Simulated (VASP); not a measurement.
An input for the unnamed code (written as the equivalent of a VASP run, and not itself run):

Unnamed-code input:
```yaml
crystal:
  lattice:
    - [2.7078300, 0.0000000, 0.0000000]
    - [-1.3539150, 2.3450500, 0.0000000]
    - [0.0000000, 0.0000000, 4.2681000]
  atoms:
    - { symbol: Ru, position: [0.3269710, 0.6590860, 0.2547690] }
    - { symbol: Ru, position: [0.6730290, 0.3409140, 0.7452310] }
kpoints:
  mp_grid: { grid: [10, 10, 6] }
hamiltonian:
  xc: pbe
  pseudopotentials: { kind: paw }
scf:
  occupations: { method: fermi_dirac, width: 0.1 }
  max_iter: 100
output: { forces: true, stress: true, eigenvalues: true }
```

Task: Translate this input to VASP (INCAR, KPOINTS, POSCAR, choice of POTCAR).

Result: One answer among several that fit: 
### INCAR
```
# general
SYSTEM  = Ru
PREC    = Accurate
ENCUT   = 300
LREAL   = F   # projection in real space or not
LASPH   = T

# electronic loop
EDIFF   = 1E-6   # SCF stop (eV)
NELM    = 100   # most electronic steps
ALGO    = Normal   # blocked Davidson
LMAXMIX = 4   # l cut-off of mixed one-centre charges

# smearing
ISMEAR  = -1   # Fermi-Dirac
SIGMA   = 0.1   # width (eV)

# functional
GGA     = PE   # PBE

# ions
ISIF    = 2

# output
LWAVE   = F
LCHARG  = F
```

File KPOINTS:
```
Automatic
0
Gamma
10 10 6
```

### POSCAR
```
Ru
2.707830
  1.0000000000   0.0000000000   0.0000000000
 -0.5000000000   0.8660255629   0.0000000000
  0.0000000000   0.0000000000   1.5762067781
Ru
2
direct
  0.3269710000   0.6590860000   0.2547690000
  0.6730290000   0.3409140000   0.7452310000
```

POTCAR, in this order: Ru_pv (PBE.64 set). Program: vasp_std.

What does not carry over: each code has its own PAW files, so the cut-off isn't converted (ENCUT is set for VASP's; basis.ecutwfc is left out, and the unnamed code then takes the one that its files recommend); the unnamed code stops its SCF on the density residual and VASP on the energy change (EDIFF).

The structure comes from a computed database's Ru entry; how it stands against other phases isn't given here. The cell was not relaxed at this level, atoms are displaced from their ideal sites.
